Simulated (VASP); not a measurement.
Input:

```
CELL_PARAMETERS angstrom
      2.98172     0.00000     0.00000
      0.00000     2.98172     0.00000
      0.00000     0.00000     2.98172
ATOMIC_POSITIONS crystal
  Si 0.00000 0.00000 0.00000
  Ge 0.50000 0.50000 0.50000
```

Computed with PBEsol GGA, VASP's PBE PAW potentials (set 64) (plane waves; VASP). Run with 500 eV cut-off, 12×12×12 Γ-centred mesh, first-order Methfessel-Paxton smearing of 0.10 eV, potentials Si Ge_d.

Q: The ions, cell shape and volume at an external pressure of 30.0 GPa are relaxed. Predict the relaxed structure.

A: 
```
CELL_PARAMETERS angstrom
      2.97999     0.00000     0.00000
      0.00000     2.97999     0.00000
      0.00000     0.00000     2.97999
ATOMIC_POSITIONS crystal
  Si 0.00000 0.00000 0.00000
  Ge 0.50000 0.50000 0.50000
```
Space group Pm-3m (221), at a tolerance of 0.03 Å.

Q: How do energy and volume change from the first to the last step?

A: The energy (σ→0) changes by +4.3 meV/atom and the volume by -0.2 %, in 3 ionic steps.

| step | E(σ→0) (eV) | max force (eV/Å) | pressure (GPa) | volume (Å³) |
|---|---|---|---|---|
| 1 | -9.3961 | 0.000 | 29.66 | 26.51 |
| 2 | -9.3761 | 0.000 | 30.60 | 26.40 |
| 3 | -9.3875 | 0.000 | 29.97 | 26.46 |

The structure was generated: SiGe was put into the CsCl type type (Pm-3m), which need not be its known phase. This run relaxes it under an external pressure of 30 GPa. Symmetry was kept, so distortions that lower it aren't found. VASP warned that the highest band is occupied, so more bands are needed.
